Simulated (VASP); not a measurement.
Level of theory: PBE GGA, VASP's PBE PAW potentials (set 64) (plane waves; VASP).

Input for VASP

INCAR:
```
! general
SYSTEM  = ZnGeP2
PREC    = Accurate
ENCUT   = 400   ! plane-wave cut-off (eV)
LREAL   = .FALSE.   ! projection in real space or not
LASPH   = .TRUE.   ! aspherical one-centre terms

! electronic loop
EDIFF   = 1E-6
NELM    = 100   ! most electronic steps
ALGO    = Normal
LMAXMIX = 4   ! l cut-off of mixed one-centre charges

! smearing
ISMEAR  = 0   ! Gaussian
SIGMA   = 0.05

! functional
GGA     = PE   ! PBE

! ions
IBRION  = 2
NSW     = 60   ! most ionic steps
ISIF    = 3   ! ions, shape and volume
EDIFFG  = -0.02   ! ionic stop

! output
LWAVE   = .FALSE.
LCHARG  = .FALSE.
```

**POSCAR**
```
ZnGeP2
1.0
 -2.7513196416   2.7513196416   5.4087156592
  2.7513196416  -2.7513196416   5.4087156592
  2.7513196416   2.7513196416  -5.4087156592
Zn Ge P
2 2 4
Cart
  0.0000000000   0.0000000000   0.0000000000
  0.0000000000   2.7513196416   2.7043578296
  0.0000000000   0.0000000000   5.4087156592
  2.7513196416   0.0000000000   2.7043578296
  1.3525457176   1.3756598208   6.7608945740
  1.3756598208  -1.3525457176   4.0565367444
  1.3987739240   1.3756598208   1.3521789148
  1.3756598208   4.1038653592  -1.3521789148
```

**KPOINTS**
```
Automatic mesh
0
Gamma
5 5 5
0 0 0
```

POTCAR, in this order: Zn Ge_d P (PBE.64 set). Program: vasp_std.

### Question
What does the run give for the energy per atom (σ→0), band gap (on the k-mesh)?

### Answer

```yaml
energy per atom (σ→0): -4.320 eV/atom
band gap (on the k-mesh): 1.20 eV
```

File OSZICAR:
```
...
DAV:   9    -0.345564860482E+02    0.10499E-02   -0.27531E-02  2088   0.132E+00    0.199E-01
DAV:  10    -0.345565723109E+02   -0.86263E-04   -0.28249E-03  1876   0.684E-01    0.105E-01
DAV:  11    -0.345568613339E+02   -0.28902E-03   -0.69216E-04  1808   0.217E-01    0.562E-02
DAV:  12    -0.345569274326E+02   -0.66099E-04   -0.12228E-04  1756   0.124E-01    0.129E-02
DAV:  13    -0.345569388329E+02   -0.11400E-04   -0.28237E-05  1648   0.285E-02    0.502E-03
DAV:  14    -0.345569399625E+02   -0.11295E-05   -0.20471E-06  1322   0.143E-02    0.174E-03
DAV:  15    -0.345569402394E+02   -0.27698E-06   -0.76789E-07   976   0.556E-03
   1 F= -.34556940E+02 E0= -.34556940E+02  d E =-.345569E+02
```

The compound is ZnGeP2 in the chalcopyrite structure. It was relaxed first. The start is the result of an earlier pass.
